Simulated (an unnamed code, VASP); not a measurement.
# SnS (puckered SnS monolayer) in two plane-wave programs, part 2 of 2

One calculation is typed for both programs; each brings its own data sets. How far apart do they land? Of the first pair: The structure shown is the start of the unnamed-code relaxation below; VASP solves that cell, so the two are compared at the walk's first step.

VASP 6.6.1 and the unnamed code.

So far: The structure; the unnamed code: relaxation, PBE with D3(BJ); VASP: single point, PBE with D3(BJ), start cell, pair 1.

## Step 3: VASP: single point, PBE with D3(BJ), start cell, pair 1 (continued)

Level of this step: PBE with D3(BJ); plane waves and PAW (Sn_d, S) (VASP).

Numbers of over 12 decimals in the logs are rounded to 6 here.

OUTCAR, selected parts (step 3):

```text
ion  position               nearest neighbor table
   1  0.060  0.000  0.464-   4 2.59   3 2.62   3 2.62
   2  0.560  0.500  0.536-   3 2.59   4 2.62   4 2.62
   3  0.440  0.500  0.466-   2 2.59   1 2.62   1 2.62
   4  0.940  0.000  0.534-   1 2.59   2 2.62   2 2.62

  LATTYP: Found a simple orthorhombic cell.
 ALAT       =     4.0800000000
 B/A-ratio  =     1.0539215686
 C/A-ratio  =     8.8817647059

 Subroutine GETGRP returns: Found  4 space group operations
 (whereof  2 operations were pure point group operations)

The static configuration has the point symmetry C_1h.
 The point group associated with its full space group is C_2v.

 Found     25 irreducible k-points:

   k-points           NKPTS =     25   k-points in BZ     NKDIM =     25   number of bands    NBANDS=     26

   dimension x,y,z NGX =    28 NGY =   28 NGZ =  240
   dimension x,y,z NGXF=    56 NGYF=   56 NGZF=  480

   ENCUT  =  400.0 eV  29.40 Ry    5.42 a.u.   7.01  6.65 59.09*2*pi/ulx,y,z

   NELECT =      40.0000    total number of electrons

 k-points in reciprocal lattice and weights: Automatic mesh
   0.00000000  0.00000000  0.00000000       0.016
   0.12500000  0.00000000  0.00000000       0.031
   0.25000000  0.00000000  0.00000000       0.031
   0.37500000  0.00000000  0.00000000       0.031
   0.50000000  0.00000000  0.00000000       0.016
   0.00000000  0.12500000  0.00000000       0.031
   0.12500000  0.12500000  0.00000000       0.062
   0.25000000  0.12500000  0.00000000       0.062
   0.37500000  0.12500000  0.00000000       0.062
[...]
0.37500000  0.50000000  0.00000000       0.031
   0.50000000  0.50000000  0.00000000       0.016

 dipolmoment           0.000000      0.000000     -0.000000 electrons x Angstroem

 average (electrostatic) potential at core
       1-109.6397       2-109.6397       3 -94.2763       4 -94.2763

 E-fermi :  -2.3425

 k-point     1 :       0.0000    0.0000    0.0000
  band No.  band energies     occupation
    ...
     16      -6.5367      2.00000
     17      -6.1321      2.00000
     18      -5.3679      2.00000
     19      -4.7663      2.00000
     20      -3.4695      2.00000
     21      -1.1531      0.00000
     22      -0.4634      0.00000
     23       0.5266      0.00000
     24       1.0267      0.00000
     25       1.6152      0.00000
    ...

 k-point     2 :       0.1250    0.0000    0.0000
  band No.  band energies     occupation
    ...
     16      -6.4497      2.00000
     17      -5.9245      2.00000
     18      -5.3380      2.00000
     19      -4.4020      2.00000
     20      -3.5569      2.00000
     21      -1.0607      0.00000
     22      -0.3398      0.00000
     23       0.0925      0.00000
     24       1.1327      0.00000
     25       1.3437      0.00000
    ...

 k-point     3 :       0.2500    0.0000    0.0000
  band No.  band energies     occupation
    ...
     16      -6.2061      2.00000
     17      -5.5076      2.00000
     18      -5.2874      2.00000
     19      -3.7648      2.00000
     20      -3.6779      2.00000
     21      -0.8309      0.00000
     22      -0.7808      0.00000
     23      -0.2474      0.00000
     24       0.5895      0.00000
     25       1.3402      0.00000
    ...

 Edisp (eV)   -0.87450

  Total       2.28400     1.90601     1.13283     0.00000     0.00000     0.00000
  in kB       5.75598     4.80338     2.85488     0.00000     0.00000     0.00000
  external pressure =        4.47 kB  Pullay stress =        0.00 kB

  energy-cutoff  :      400.00
  volume of cell :      635.75
      direct lattice vectors                 reciprocal lattice vectors
     4.300000000  0.000000000  0.000000000     0.232558140  0.000000000  0.000000000
     0.000000000  4.080000000  0.000000000     0.000000000  0.245098039  0.000000000
     0.000000000  0.000000000 36.237600000     0.000000000  0.000000000  0.027595647

 POSITION                                       TOTAL-FORCE (eV/Angst)
 -----------------------------------------------------------------------------------
      0.25800      0.00000     16.80000        -0.636800      0.000000     -0.515585
      2.40800      2.04000     19.43760        -0.636800      0.000000      0.515585
      1.89200      2.04000     16.90000         0.636800      0.000000      0.075779
      4.04200      0.00000     19.33760         0.636800      0.000000     -0.075779
 -----------------------------------------------------------------------------------
    total drift:                                0.000157      0.000000      0.000012

  FREE ENERGIE OF THE ION-ELECTRON SYSTEM (eV)
  ---------------------------------------------------
  free  energy   TOTEN  =       -18.2644965431 eV

  energy  without entropy=      -18.2644965135  energy(sigma->0) =      -18.26449653

 vacuum level on the upper side and lower side of the slab         1.631         1.631

 total charge
# of ion       s       p       d       tot
------------------------------------------
    1        1.357   0.774  10.005  12.136
    2        1.357   0.774  10.005  12.136
    3        1.354   2.356   0.000   3.710
    4        1.354   2.356   0.000   3.710
--------------------------------------------------
tot          5.422   6.259  20.011  31.692

[... 3 further parts left out ...]
```

## Step 4: Side by side

Known differences besides the potentials themselves: the unnamed code cuts the interaction across the vacuum, VASP repeats the sheet with a dipole correction (LDIPOL); the cutoff is 420 eV in the unnamed code and 400 eV in VASP. Total energies have different zeros and are not compared.

Forces (eV/Å; atoms numbered as in POSCAR):

| atom | unnamed code x, y, z | VASP x, y, z |
| --- | --- | --- |
| Sn1 | -0.627, 0.000, -0.516 | -0.637, 0.000, -0.516 |
| Sn2 | -0.627, 0.000, 0.516 | -0.637, 0.000, 0.516 |
| S3 | 0.627, 0.000, 0.078 | 0.637, 0.000, 0.076 |
| S4 | 0.627, 0.000, -0.078 | 0.637, 0.000, -0.076 |

The forces differ by 6.0 meV/Å r.m.s., which is 1.4 % of the r.m.s. force of 0.425 eV/Å (both taken over all components). Where the cell holds vacuum, a pressure given here is an average over it and none of the material.

## Step 5: unnamed code: relaxation, PBE with D3(BJ)

This run makes the geometry at which the two programs are then compared.

The structure compared here is the end of the unnamed-code relaxation.

This is the run of step 2 again, met here at its other cell.

## Step 6: VASP: single point, PBE with D3(BJ), relaxed cell, pair 2

The same cell, functional, mesh and smearing now go to VASP, with its own data sets.

Contents of INCAR:

```
SYSTEM = SnS
PREC = Accurate
ENCUT = 400
EDIFF = 1E-06
NELM = 120
ISMEAR = -1
SIGMA = 0.05
LREAL = .FALSE.
ALGO = Normal
GGA = PE
IVDW = 12
NBANDS = 26
LORBIT = 11
LWAVE = .FALSE.
LCHARG = .FALSE.
ISIF = 2
LDIPOL = .TRUE.
IDIPOL = 3
DIPOL = 0.5 0.5 0.5
LVHAR = .TRUE.
LASPH = .TRUE.
GGA_COMPAT = .FALSE.
EFERMI = MIDGAP
NELMDL = -8
KPAR = 2
```

Contents of POSCAR:

```
SnS
1.0
    4.3802905633      0.0000000000      0.0000000000
    0.0000000000      4.0556532915      0.0000000000
    0.0000000000      0.0000000000     36.2376000003
Sn S
2 2
Direct
    0.0491845811      0.0000000000      0.4593233661
    0.5491845811      0.5000000000      0.5406766339
    0.4508154189      0.5000000000      0.4700491181
    0.9508154189      0.0000000000      0.5299508819
```

Contents of KPOINTS:

```
Automatic mesh
0
Gamma
8 8 1
0 0 0
```

PAW data sets: Sn_d and S (PBE family, release 64).

Run with:

```
$ mpirun -np 2 vasp_std
```

What it wrote:

```text
[... set-up lines as in an earlier step ...]
 entering main loop
       N       E                     dE             d eps       ncg     rms          rms(c)
DAV:   1     0.247755876666E+03    0.24776E+03   -0.15158E+04  1756   0.947E+02
DAV:   2     0.174045006281E+02   -0.23035E+03   -0.22677E+03  1572   0.242E+02
DAV:   3    -0.174660175723E+02   -0.34871E+02   -0.34596E+02  1822   0.101E+02
DAV:   4    -0.184184202158E+02   -0.95240E+00   -0.94920E+00  1542   0.211E+01
[...]
DAV:  24    -0.175407033960E+02   -0.61849E-05   -0.21771E-07  1128   0.113E-03    0.368E-04
DAV:  25    -0.175407062440E+02   -0.28481E-05   -0.73733E-08  1114   0.719E-04    0.379E-04
DAV:  26    -0.175407068739E+02   -0.62987E-06   -0.83252E-09  1058   0.335E-04
   1 F= -.18438110E+02 E0= -.18438110E+02  d E =-.734634E-08
```

OUTCAR, selected parts (step 6):

```text
 Edisp (eV)   -0.89740

  Total      -0.00992    -0.04573    -0.04419     0.00000     0.00000     0.00000
  in kB      -0.02468    -0.11382    -0.10997     0.00000     0.00000     0.00000
  external pressure =       -0.08 kB  Pullay stress =        0.00 kB

 POSITION                                       TOTAL-FORCE (eV/Angst)
 -----------------------------------------------------------------------------------
      0.21544      0.00000     16.64478        -0.006143      0.000000      0.000869
      2.40559      2.02783     19.59282        -0.006143      0.000000     -0.000869
      1.97470      2.02783     17.03345         0.006143      0.000000     -0.000462
      4.16485      0.00000     19.20415         0.006143      0.000000      0.000462
 -----------------------------------------------------------------------------------
    total drift:                                0.000323      0.000000     -0.000003

  FREE ENERGIE OF THE ION-ELECTRON SYSTEM (eV)
  ---------------------------------------------------
  free  energy   TOTEN  =       -18.4381103476 eV

  energy  without entropy=      -18.4381103403  energy(sigma->0) =      -18.43811034

[... 1 part as in an earlier step ...]

[... 2 further parts left out ...]
[key lines of the parts left out:]
E-fermi :  -2.3024
```

## Step 7: Differences

The two programs side by side:

| quantity | unnamed code | VASP | difference |
| --- | --- | --- | --- |
| gap on the k mesh (eV) | 1.685 | 1.684 | +0.002 |

The largest component of a force difference here is 6 meV/Å. A gap on the mesh is an upper bound, since the band edges may lie between its points. Where the cell holds vacuum, a pressure given here is an average over it and none of the material.

## Step 8: What came out

| Property | Result |
| --- | --- |
| r.m.s. force difference (single point, PBE with D3(BJ), start cell, pair 1) | 1.4 % of the r.m.s. force |
| difference in gap on the k mesh (single point, PBE with D3(BJ), relaxed cell, pair 2) | 0.0017 eV |

The r.m.s. force difference is 1.4 % of the r.m.s. force (single point, PBE with D3(BJ), start cell, pair 1), within the 3 % picked in this series as the mark of a large difference. How closely two codes agree says nothing of how well the functional describes the real material.

[Lines on the potential files, build, host, timing and source positions are cut from VASP's logs without a mark.]

[Logs are printed without paths, hosts, clocks, repeated set-up lines and the standing remarks that a program may print on its own settings, such as how far it seeks lower states.]

[Hosts, paths, dates, database ids (printed as entryN), source tags and the programs' standing remarks are cut or masked in the printed files.]

[VASP runs that did not converge can be left out without a line of their own.]
